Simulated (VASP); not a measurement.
The cell holds one Ge (diamond) (111) slab, with vacuum along c, ions free to move until forces fall under 0.03 eV/Å, no reconstruction beyond this cell, dipole correction on.

Data:

```yaml
crystal:
  lattice:
    - [4.07065, 0.00000, 0.00000]
    - [-2.03532, 3.52529, 0.00000]
    - [0.00000, 0.00000, 25.23285]
  atoms:
    - { symbol: Ge, position: [0.66667, 0.33333, 0.38198] }
    - { symbol: Ge, position: [0.00000, 0.00000, 0.35085] }
    - { symbol: Ge, position: [0.33333, 0.66667, 0.51606] }
    - { symbol: Ge, position: [0.66667, 0.33333, 0.48394] }
    - { symbol: Ge, position: [0.00000, 0.00000, 0.64915] }
    - { symbol: Ge, position: [0.33333, 0.66667, 0.61802] }
```

The numbers are results of PBE GGA, VASP's PBE PAW potentials (set 64) (plane waves; VASP), not measurements. Settings: 400 eV cut-off, 8×8×1 Γ-centred mesh, first-order Methfessel-Paxton smearing of 0.10 eV, potentials Ge_d.

Slab and bulk use different k-meshes, so the surface energy is good to a few per cent at best.

Q: Predict its surface energy, work function, band gap (on the k-mesh).

A: 
```yaml
surface_energy: 0.98 J/m^2
work_function: 4.61 eV
band gap (on the k-mesh): none (metal, semimetal or under 0.01 eV)
```

The cell is a thin slab with vacuum, built from Ge (diamond): (111) face.
